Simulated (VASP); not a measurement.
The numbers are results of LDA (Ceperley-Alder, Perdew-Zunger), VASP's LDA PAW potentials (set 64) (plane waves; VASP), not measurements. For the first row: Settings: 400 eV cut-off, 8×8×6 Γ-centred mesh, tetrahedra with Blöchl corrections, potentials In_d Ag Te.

```tsv
system	energy (eV/atom)
InAgTe₂ (space group P-4m2)	-3.8548
In (bct)	-3.2172
Ag (fcc)	-3.7825
Te (trig)	-3.8022
```

The P-4m2 cell of InAgTe₂ is a model with CuAu-like ordering of In and Ag, not the chalcopyrite structure in which the compound is known. The references are the elements' solids at the same level; no temperature or zero-point terms are added.   Spin-orbit coupling is left out.

**Question.** What is the formation energy per atom of InAgTe$_{2}$ in this P-4m2 structure?

**Answer.** The references average (1×(-3.2172) + 1×(-3.7825) + 2×(-3.8022))/4 = -3.6510 eV, so the formation energy is -3.8548 − (-3.6510) = -0.204 eV/atom.
